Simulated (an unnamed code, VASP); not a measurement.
# PN: VASP beside the unnamed code, part 2 of 2

One calculation is typed for both programs; each brings its own data sets. How far apart do they land? The cell is generated by rule, not measured, and may not be a known phase. The cell is taken from a series of runs on this material, whose earlier steps may have relaxed, scaled, displaced or heated it; both programs get it as it stands.

VASP 6.6.1 and the unnamed code.

So far: The structure; the unnamed code: zone-centre phonons, PBEsol.

## 3. VASP: zone-centre phonons, PBEsol

Level of this step: PBEsol; plane waves and PAW (P, N); invented cell (VASP).

The same cell, functional and mesh now go to VASP, with its own data sets.

Lines of VASP's logs that name or quote its potential files are left out.

The input, INCAR:

```
SYSTEM = PN
PREC = Accurate
ENCUT = 600
EDIFF = 1E-08
NELM = 120
ISMEAR = 0
SIGMA = 0.01
LREAL = .FALSE.
ALGO = Normal
GGA = PS
NBANDS = 11
LORBIT = 11
LWAVE = .FALSE.
LCHARG = .FALSE.
ISIF = 2
IBRION = 8
LEPSILON = .TRUE.
LASPH = .TRUE.
GGA_COMPAT = .FALSE.
EFERMI = MIDGAP
```

The input, POSCAR:

```
PN
1.0
    1.3497148148      0.7792582117      4.8364034719
   -1.3497148148      0.7792582117      4.8364034719
    0.0000000000     -1.5585164234      4.8364034719
P N
1 1
Direct
    0.5416012237      0.5416012237      0.5416012237
    0.9349047494      0.9349047494      0.9349047494
```

The input, KPOINTS:

```
Automatic mesh
0
Gamma
12 12 12
0 0 0
```

The projector-augmented-wave data sets are P and N (PBE family, release 64).

The run is started by

```sh
$ export OMP_NUM_THREADS=3
$ mpirun -np 1 vasp_std
```

Numbers of over 12 decimals in the logs are rounded to 6 here.

The program printed:

```text
[banner, memory and clock lines left out]
running    1 mpi-ranks, on    1 nodes
 distrk:  each k-point on    1 cores,    1 groups
 distr:  one band on    1 cores,    1 groups
 Offloading initialized ...    1 GPUs detected
 POSCAR found type information on POSCAR P N
 POSCAR found :  2 types and       2 ions
|                                                                             |
|               ----> ADVICE to this user running VASP <----                  |
|                                                                             |
|     You enforced a specific xc type in the INCAR file but a different       |
|     [... a line on the potential file left out ...]
|     I HOPE YOU KNOW WHAT YOU ARE DOING!                                     |
|                                                                             |

 LDA part: xc-table for (Slater+PW92), standard interpolation
 POSCAR, INCAR and KPOINTS ok, starting setup
 FFT: planning ... GRIDC
 FFT: planning ... GRID_SOFT
 FFT: planning ... GRID
 WAVECAR not read
 entering main loop
       N       E                     dE             d eps       ncg     rms          rms(c)
DAV:   1     0.305441860956E+02    0.30544E+02   -0.53821E+03  4166   0.889E+02
DAV:   2    -0.134541131385E+02   -0.43998E+02   -0.42390E+02  5305   0.177E+02
DAV:   3    -0.152044676003E+02   -0.17504E+01   -0.17454E+01  5478   0.347E+01
DAV:   4    -0.152151310074E+02   -0.10663E-01   -0.10662E-01  5184   0.286E+00
DAV:   5    -0.152152363075E+02   -0.10530E-03   -0.10530E-03  5601   0.258E-01    0.115E+01
DAV:   6    -0.140521379602E+02    0.11631E+01   -0.78785E+00  6011   0.176E+01    0.511E+00
DAV:   7    -0.140214154712E+02    0.30722E-01   -0.41103E-01  4689   0.516E+00    0.318E+00
DAV:   8    -0.140093316134E+02    0.12084E-01   -0.59885E-02  6019   0.175E+00    0.396E-01
DAV:   9    -0.140079475335E+02    0.13841E-02   -0.10022E-02  5864   0.677E-01    0.130E-01
DAV:  10    -0.140079693554E+02   -0.21822E-04   -0.80448E-04  5157   0.218E-01    0.324E-02
DAV:  11    -0.140079776846E+02   -0.83292E-05   -0.23753E-05  6156   0.387E-02    0.132E-02
DAV:  12    -0.140079817326E+02   -0.40480E-05   -0.54104E-06  4871   0.182E-02    0.398E-03
DAV:  13    -0.140079819288E+02   -0.19618E-06   -0.31040E-07  5229   0.501E-03    0.117E-03
DAV:  14    -0.140079819505E+02   -0.21629E-07   -0.65758E-08  4883   0.179E-03    0.350E-04
DAV:  15    -0.140079819568E+02   -0.63054E-08   -0.52267E-09  4481   0.595E-04
 LRF_COMMUTATOR internal error: the vector H(1)-e(1) S(1) |phi(0)> is not orthogonal to |phi(0)>
   (-1.2283375689126075E-004,-1.8776646903972960E-013)
 LRF_COMMUTATOR internal error: the vector H(1)-e(1) S(1) |phi(0)> is not orthogonal to |phi(0)>
   (-1.0763304163396992E-004,2.1124768601055166E-013)
 LRF_COMMUTATOR internal error: the vector H(1)-e(1) S(1) |phi(0)> is not orthogonal to |phi(0)>
   (-1.0903865082079189E-004,1.2603806887057090E-013)
 LRF_COMMUTATOR internal error: the vector H(1)-e(1) S(1) |phi(0)> is not orthogonal to |phi(0)>
   (1.1481626913878440E-004,1.6835491334354913E-014)
 LRF_COMMUTATOR internal error: the vector H(1)-e(1) S(1) |phi(0)> is not orthogonal to |phi(0)>
   (-1.0188182197301554E-004,1.9372004000928200E-013)
 LRF_COMMUTATOR internal error: the vector H(1)-e(1) S(1) |phi(0)> is not orthogonal to |phi(0)>
   (-1.2150952750811239E-004,1.6379952949563403E-013)
 LRF_COMMUTATOR internal error: the vector H(1)-e(1) S(1) |phi(0)> is not orthogonal to |phi(0)>
   (-1.0419377653014816E-004,-1.1907141939104804E-014)
 LRF_COMMUTATOR internal error: the vector H(1)-e(1) S(1) |phi(0)> is not orthogonal to |phi(0)>
   (-1.0793765524452770E-004,5.4484194933479557E-014)
 LRF_COMMUTATOR internal error: the vector H(1)-e(1) S(1) |phi(0)> is not orthogonal to |phi(0)>
   (1.1482043006894038E-004,2.0326188648889243E-014)
 LRF_COMMUTATOR internal error: the vector H(1)-e(1) S(1) |phi(0)> is not orthogonal to |phi(0)>
   (-1.0186172653015024E-004,2.5687785232264559E-014)
 LRF_COMMUTATOR internal error: the vector H(1)-e(1) S(1) |phi(0)> is not orthogonal to |phi(0)>
   (-1.1743642556083511E-004,2.3941959526041501E-013)
 LRF_COMMUTATOR internal error: the vector H(1)-e(1) S(1) |phi(0)> is not orthogonal to |phi(0)>
   (-1.0339333023878794E-004,3.5541014575812824E-014)
 LRF_COMMUTATOR internal error: the vector H(1)-e(1) S(1) |phi(0)> is not orthogonal to |phi(0)>
   (1.1482097300541394E-004,-5.3995870274992086E-014)
 LRF_COMMUTATOR internal error: the vector H(1)-e(1) S(1) |phi(0)> is not orthogonal to |phi(0)>
   (-1.0184054709053147E-004,-3.4668795612091685E-013)
 LRF_COMMUTATOR internal error: the vector H(1)-e(1) S(1) |phi(0)> is not orthogonal to |phi(0)>
   (-1.1049636178162014E-004,-1.7721935030579061E-013)
 LRF_COMMUTATOR internal error: the vector H(1)-e(1) S(1) |phi(0)> is not orthogonal to |phi(0)>
[...]
RMM:   1    -0.568400194953E+00   -0.56840E+00   -0.32540E+00 44187   0.343E+00
RMM:   2    -0.599032257074E+00   -0.30632E-01   -0.10528E-02 32469   0.646E-01    0.156E+00
RMM:   3    -0.579549390352E+00    0.19483E-01   -0.10476E-02 32831   0.653E-01    0.844E-01
RMM:   4    -0.603890878874E+00   -0.24341E-01   -0.10650E-02 32916   0.673E-01    0.122E-01
RMM:   5    -0.608485032992E+00   -0.45942E-02   -0.36821E-04 33103   0.146E-01    0.120E-02
[...]
RMM:   9    -0.148406935712E+00   -0.12297E-04   -0.11247E-07  7499   0.271E-03    0.592E-04
RMM:  10    -0.148430782187E+00   -0.23846E-04   -0.42457E-08  7044   0.168E-03    0.253E-04
RMM:  11    -0.148428475429E+00    0.23068E-05   -0.37077E-09  7813   0.320E-04    0.605E-05
RMM:  12    -0.148429708478E+00   -0.12330E-05   -0.63203E-09  6457   0.194E-04    0.157E-05
RMM:  13    -0.148429385352E+00    0.32313E-06   -0.29061E-09  5424   0.720E-05    0.125E-05
RMM:  14    -0.148429315394E+00    0.69958E-07   -0.41988E-09  4084   0.633E-05    0.153E-06
 change of polarisation eV/A/(eV/A) component  3 :     0.034     0.042     0.267
 dielectric tensor                  component  3 :     0.202     0.251     2.583
 Linear response DOF=            4
 Linear response progress:
  Degree of freedom:   1/  4
       N       E                     dE             d eps       ncg     rms          rms(c)
RMM:   1    -0.323244525459E-01   -0.32324E-01   -0.17402E-04 48808   0.138E+00
RMM:   2    -0.304986122257E-01    0.18258E-02   -0.11046E-03 29896   0.329E-01    0.179E-01
RMM:   3    -0.305406409755E-01   -0.42029E-04   -0.28570E-05 32410   0.519E-02    0.103E-01
RMM:   4    -0.306818764573E-01   -0.14124E-03   -0.38453E-05 32332   0.471E-02    0.738E-03
RMM:   5    -0.306294177224E-01    0.52459E-04   -0.61315E-07 33550   0.872E-03    0.194E-03
RMM:   6    -0.306280926553E-01    0.13251E-05    0.22480E-07 33747   0.106E-03    0.110E-03
RMM:   7    -0.306291854629E-01   -0.10928E-05    0.67282E-08 33267   0.703E-04    0.787E-05
RMM:   8    -0.306290091971E-01    0.17627E-06    0.11968E-08 35556   0.967E-05    0.332E-05
RMM:   9    -0.306290552705E-01   -0.46073E-07   -0.17201E-10 33401   0.649E-05    0.372E-06
RMM:  10    -0.306290735515E-01   -0.18281E-07   -0.18112E-08 36230   0.307E-05    0.286E-06
RMM:  11    -0.306290702195E-01    0.33320E-08   -0.19735E-08 31660   0.266E-05    0.512E-07
 first order change of Fermi-energy   0.19065E-03
 force on displaced ion       1 direction 1 : -14.102   0.011   0.000
 Born effective charge ion    1 direction 1 :   2.543  -0.004   0.000
 Linear response progress:
  Degree of freedom:   2/  4
       N       E                     dE             d eps       ncg     rms          rms(c)
RMM:   1    -0.698437805163E-01   -0.69844E-01    0.75891E-03 10460   0.153E+00
RMM:   2    -0.666401845253E-01    0.32036E-02   -0.20985E-03  6567   0.365E-01    0.262E-01
RMM:   3    -0.648644289776E-01    0.17758E-02   -0.72249E-04  7153   0.194E-01    0.142E-01
RMM:   4    -0.640146187824E-01    0.84981E-03   -0.29060E-04  7154   0.109E-01    0.559E-02
RMM:   5    -0.639234489109E-01    0.91170E-04   -0.31309E-05  7260   0.392E-02    0.238E-02
RMM:   6    -0.639757771567E-01   -0.52328E-04   -0.37583E-06  6849   0.136E-02    0.235E-03
RMM:   7    -0.639772502684E-01   -0.14731E-05   -0.88646E-08  7246   0.242E-03    0.129E-03
RMM:   8    -0.639776445852E-01   -0.39432E-06   -0.39952E-08  6827   0.151E-03    0.285E-04
RMM:   9    -0.639777789267E-01   -0.13434E-06   -0.64743E-10  7489   0.410E-04    0.105E-04
RMM:  10    -0.639775738341E-01    0.20509E-06    0.11653E-09  6719   0.266E-04    0.292E-05
RMM:  11    -0.639776917350E-01   -0.11790E-06    0.13190E-08  7742   0.738E-05    0.559E-06
RMM:  12    -0.639777275760E-01   -0.35841E-07    0.18071E-08  7598   0.357E-05    0.368E-06
RMM:  13    -0.639777214008E-01    0.61752E-08    0.24958E-09  7339   0.285E-05    0.736E-07
 first order change of Fermi-energy   0.10765E+01
 force on displaced ion       1 direction 3 :   0.000   0.000 -20.660
 Born effective charge ion    1 direction 3 :   0.000  -0.000   0.657
 Linear response progress:
  Degree of freedom:   3/  4
       N       E                     dE             d eps       ncg     rms          rms(c)
RMM:   1    -0.222540091565E+00   -0.22254E+00    0.17160E-01 41882   0.335E+00
RMM:   2    -0.221107285903E+00    0.14328E-02   -0.68138E-03 29149   0.716E-01    0.233E-01
RMM:   3    -0.222031411311E+00   -0.92413E-03   -0.58409E-04 29901   0.189E-01    0.127E-01
RMM:   4    -0.223514570714E+00   -0.14832E-02   -0.39041E-04 30348   0.136E-01    0.243E-02
RMM:   5    -0.223466711920E+00    0.47859E-04   -0.12538E-05 33188   0.309E-02    0.249E-03
RMM:   6    -0.223467436533E+00   -0.72461E-06   -0.49829E-07 34485   0.381E-03    0.124E-03
RMM:   7    -0.223464890712E+00    0.25458E-05   -0.80053E-08 33495   0.135E-03    0.185E-04
RMM:   8    -0.223468235373E+00   -0.33447E-05   -0.14884E-08 33320   0.357E-04    0.597E-05
RMM:   9    -0.223468539340E+00   -0.30397E-06   -0.30577E-08 34131   0.159E-04    0.602E-06
RMM:  10    -0.223468541974E+00   -0.26337E-08   -0.10110E-07 36508   0.645E-05    0.281E-06
RMM:  11    -0.223468535737E+00    0.62371E-08   -0.38051E-08 34747   0.515E-05    0.780E-07
 first order change of Fermi-energy  -0.10422E-03
 force on displaced ion       2 direction 1 : -14.104   0.005   0.000
 Born effective charge ion    2 direction 1 :  -2.544   0.003   0.000
 Linear response progress:
  Degree of freedom:   4/  4
       N       E                     dE             d eps       ncg     rms          rms(c)
RMM:   1    -0.252683918052E+00   -0.25268E+00    0.13452E-01  8256   0.325E+00
RMM:   2    -0.250296519993E+00    0.23874E-02   -0.39241E-03  6521   0.526E-01    0.318E-01
RMM:   3    -0.250242717080E+00    0.53803E-04   -0.14954E-03  7121   0.285E-01    0.150E-01
RMM:   4    -0.250780754827E+00   -0.53804E-03   -0.15871E-04  7167   0.827E-02    0.779E-02
RMM:   5    -0.251183082816E+00   -0.40233E-03   -0.65577E-05  7175   0.586E-02    0.236E-02
RMM:   6    -0.251187241485E+00   -0.41587E-05   -0.38925E-06  6903   0.137E-02    0.195E-03
RMM:   7    -0.251190486010E+00   -0.32445E-05   -0.90214E-08  7391   0.219E-03    0.929E-04
RMM:   8    -0.251198192345E+00   -0.77063E-05   -0.39825E-08  6682   0.120E-03    0.179E-04
RMM:   9    -0.251198050962E+00    0.14138E-06   -0.14303E-08  7143   0.433E-04    0.589E-05
RMM:  10    -0.251198450635E+00   -0.39967E-06   -0.10672E-08  7256   0.192E-04    0.287E-05
RMM:  11    -0.251198651976E+00   -0.20134E-06   -0.81440E-09  7452   0.990E-05    0.369E-06
RMM:  12    -0.251198624304E+00    0.27673E-07   -0.98794E-09  7767   0.643E-05    0.188E-06
RMM:  13    -0.251198623231E+00    0.10730E-08   -0.11481E-08  7044   0.616E-05    0.356E-07
 first order change of Fermi-energy  -0.10777E+01
 force on displaced ion       2 direction 3 :   0.000   0.000 -20.655
 Born effective charge ion    2 direction 3 :   0.000  -0.000  -0.656
 Born effective charges drift removed
 Linear response finished
```

OUTCAR, selected parts (step 3):

```text
ion  position               nearest neighbor table
   1  0.542  0.542  0.542-   2 1.78   2 1.78   2 1.78
   2  0.935  0.935  0.935-   1 1.78   1 1.78   1 1.78

  LATTYP: Found a trigonal (rhomboedric) cell.
 ALAT       =     5.0813159698
 COS(alpha) =     0.8588887553

 Subroutine GETGRP returns: Found  6 space group operations
 (whereof  6 operations were pure point group operations)

The static configuration has the point symmetry C_3v.

 Found    189 irreducible k-points:

   k-points           NKPTS =    189   k-points in BZ     NKDIM =    189   number of bands    NBANDS=     11

   dimension x,y,z NGX =    42 NGY =   42 NGZ =   42
   dimension x,y,z NGXF=    84 NGYF=   84 NGZF=   84

   ENCUT  =  600.0 eV  44.10 Ry    6.64 a.u.  10.15 10.15 10.15*2*pi/ulx,y,z

   NELECT =      10.0000    total number of electrons

 k-points in reciprocal lattice and weights: Automatic mesh
   0.00000000  0.00000000  0.00000000       0.001
   0.08333333  0.00000000  0.00000000       0.003
   0.16666667  0.00000000  0.00000000       0.003
   0.25000000  0.00000000  0.00000000       0.003
   0.33333333  0.00000000  0.00000000       0.003
   0.41666667  0.00000000  0.00000000       0.003
   0.50000000  0.00000000  0.00000000       0.002
   0.08333333  0.08333333  0.00000000       0.003
   0.16666667  0.08333333  0.00000000       0.007
[...]
-0.41666667  0.50000000  0.41666667       0.003
   0.50000000  0.50000000  0.50000000       0.001

 average (electrostatic) potential at core
       1 -85.9376       2 -65.5641

  Total       -0.0443863     -0.0443863     -0.0906708      0.0000000      0.0000000      0.0000000
  in kB       -2.3300363     -2.3300363     -4.7597154      0.0000000      0.0000000      0.0000000
  external PRESSURE =      -3.1399293 kB  Pullay stress =       0.0000000 kB

  energy-cutoff  :      600.00
  volume of cell :       30.52
      direct lattice vectors                 reciprocal lattice vectors
     1.349714815  0.779258212  4.836403472     0.370448627  0.213878615  0.068921738
    -1.349714815  0.779258212  4.836403472    -0.370448627  0.213878615  0.068921738
     0.000000000 -1.558516423  4.836403472     0.000000000 -0.427757229  0.068921738

 POSITION                                       TOTAL-FORCE (eV/Angst)
 -----------------------------------------------------------------------------------
      0.00000      0.00000      7.85821         0.000000      0.000000      0.063614
      0.00000      0.00000     13.56473         0.000000      0.000000     -0.063614
 -----------------------------------------------------------------------------------
    total drift:                                0.000000     -0.000000      0.000044

 MACROSCOPIC STATIC DIELECTRIC TENSOR (including local field effects in DFT)
 ------------------------------------------------------
           7.652290     0.000000     0.000000
           0.000000     7.652290     0.000000
          -0.000000     0.000000     2.582995
 ------------------------------------------------------

 PIEZOELECTRIC TENSOR (including local field effects)  for field in x, y, z        (C/m^2)
          XX          YY          ZZ          XY          YZ          ZX
  --------------------------------------------------------------------------------
  x     0.00000     0.00000     0.00000     0.92720     0.00000    -1.23211
  y     0.92720    -0.92720     0.00000     0.00000    -1.23211     0.00000
  z    -0.15548    -0.15548    -0.31392     0.00000     0.00000     0.00000

 BORN EFFECTIVE CHARGES (including local field effects) (in |e|, cummulative output)
 ---------------------------------------------------------------------------------
 ion    1
    1     2.54320     0.00000     0.00000
    2     0.00000     2.54320     0.00000
    3     0.00000     0.00000     0.65673
 ion    2
    1    -2.54320     0.00000     0.00000
    2     0.00000    -2.54320     0.00000
    3    -0.00000     0.00000    -0.65673

 Eigenvectors and eigenvalues of the dynamical matrix
 ----------------------------------------------------

   1 f  =   22.881673 THz   143.769793 2PiTHz  763.250463 cm-1    94.630954 meV
             X         Y         Z           dx          dy          dz
      0.000000  0.000000  7.858206    -0.000000    0.000000   -0.557988
      0.000000  0.000000 13.564730     0.000000   -0.000000    0.829849

   2 f  =   18.909671 THz   118.812964 2PiTHz  630.758716 cm-1    78.204079 meV
             X         Y         Z           dx          dy          dz
      0.000000  0.000000  7.858206     0.000001    0.557973   -0.000000
      0.000000  0.000000 13.564730    -0.000002   -0.829859   -0.000000

   3 f  =   18.909671 THz   118.812964 2PiTHz  630.758716 cm-1    78.204079 meV
             X         Y         Z           dx          dy          dz
      0.000000  0.000000  7.858206     0.557973   -0.000001    0.000000
      0.000000  0.000000 13.564730    -0.829859    0.000002    0.000000

   4 f/i=    0.000558 THz     0.003508 2PiTHz    0.018622 cm-1     0.002309 meV
             X         Y         Z           dx          dy          dz
      0.000000  0.000000  7.858206    -0.813634   -0.163300   -0.000000
      0.000000  0.000000 13.564730    -0.547063   -0.109798   -0.000000

   5 f/i=    0.000558 THz     0.003508 2PiTHz    0.018622 cm-1     0.002309 meV
             X         Y         Z           dx          dy          dz
      0.000000  0.000000  7.858206    -0.163300    0.813634    0.000000
      0.000000  0.000000 13.564730    -0.109798    0.547063    0.000000

   6 f/i=    0.001099 THz     0.006907 2PiTHz    0.036666 cm-1     0.004546 meV
             X         Y         Z           dx          dy          dz
      0.000000  0.000000  7.858206     0.000000   -0.000000    0.829849
      0.000000  0.000000 13.564730     0.000000   -0.000000    0.557988

 MACROSCOPIC STATIC DIELECTRIC TENSOR IONIC CONTRIBUTION
 ------------------------------------------------------
           2.718108    -0.000000    -0.000000
          -0.000000     2.718108     0.000000
          -0.000000     0.000000     0.123785
 ------------------------------------------------------

 ELASTIC MODULI CONTR FROM IONIC RELAXATION (kBar)
 Direction    XX          YY          ZZ          XY          YZ          ZX
 --------------------------------------------------------------------------------
 XX        -102.8713    -58.7259   -261.2848     -0.0000    108.1671      0.0000
 YY         -58.7259   -102.8713   -261.2848      0.0000   -108.1671      0.0000
 ZZ        -261.2848   -261.2848   -844.9374     -0.0000      0.0000      0.0000
 XY          -0.0000      0.0000     -0.0000    -22.0727      0.0000    110.5607
 YZ         108.1671   -108.1671      0.0000      0.0000   -530.0723     -0.0000
 ZX           0.0000      0.0000      0.0000    110.5607     -0.0000   -553.7910
 --------------------------------------------------------------------------------

 PIEZOELECTRIC TENSOR IONIC CONTR  for field in x, y, z        (C/m^2)
          XX          YY          ZZ          XY          YZ          ZX
  --------------------------------------------------------------------------------
  x    -0.00000    -0.00000    -0.00000    -0.23048     0.00000     1.15446
  y    -0.23048     0.23048    -0.00000    -0.00000     1.12947     0.00000
  z     0.09410     0.09410     0.30431     0.00000     0.00000    -0.00000
```

Energies printed during the response cycles are not total energies of the cell.

## 4. Comparison

Known differences besides the potentials themselves: fixed occupations in the unnamed code, narrow Gaussian smearing in VASP; VASP's response is taken on the typed mesh, the unnamed code refines its own for the field response alone; the cutoff is 420 eV in the unnamed code and 600 eV in VASP; the unnamed code makes its cores anew for this functional, VASP keeps those of its PBE data sets; VASP's log repeats an internal error in its field response. Total energies have different zeros and are not compared.

Compared:

```
                                    quantity  unnamed  VASP  difference
                                       ε∞ xx    7.72   7.65     +0.88 %
                                       ε∞ yy    7.72   7.65     +0.88 %
                                       ε∞ zz    2.58   2.58     -0.05 %
Born charge of P1 (mean of the diagonal) (e)    1.94   1.91       +0.02
Born charge of N2 (mean of the diagonal) (e)   -1.94  -1.91       -0.02
                  optical mode 1 to 2 (cm⁻¹)   631.3  630.8     +0.08 %
                       optical mode 3 (cm⁻¹)   766.2  763.3     +0.39 %
```

Modes are paired by rising frequency, not by their patterns, so a pair may set unlike modes beside each other; they are those without the splitting of longitudinal modes.

## 5. What came out

- r.m.s. difference of the optical zone-centre modes, each program's sorted by frequency (zone-centre phonons, PBEsol): 1.7 cm⁻¹
- difference in ε∞ xx (zone-centre phonons, PBEsol): +0.9 %

What this shows: The r.m.s. difference of the optical zone-centre modes, each program's sorted by frequency is 1.7 cm⁻¹ (zone-centre phonons, PBEsol). Among the rows given in per cent, the largest difference of the zone-centre phonons, PBEsol pair is in ε∞ xx, +0.9 %. Such differences can come from data sets, numerical settings and the points named under the comparisons, not from the functional's error against experiment.

[Lines on the potential files, build, host, timing and source positions are cut from VASP's logs without a mark.]

[Logs are printed without paths, hosts, clocks, repeated set-up lines and the standing remarks that a program may print on its own settings, such as how far it seeks lower states.]

[Hosts, paths, dates, database ids (printed as entryN), source tags and the programs' standing remarks are cut or masked in the printed files.]

[VASP runs that did not converge can be left out without a line of their own.]
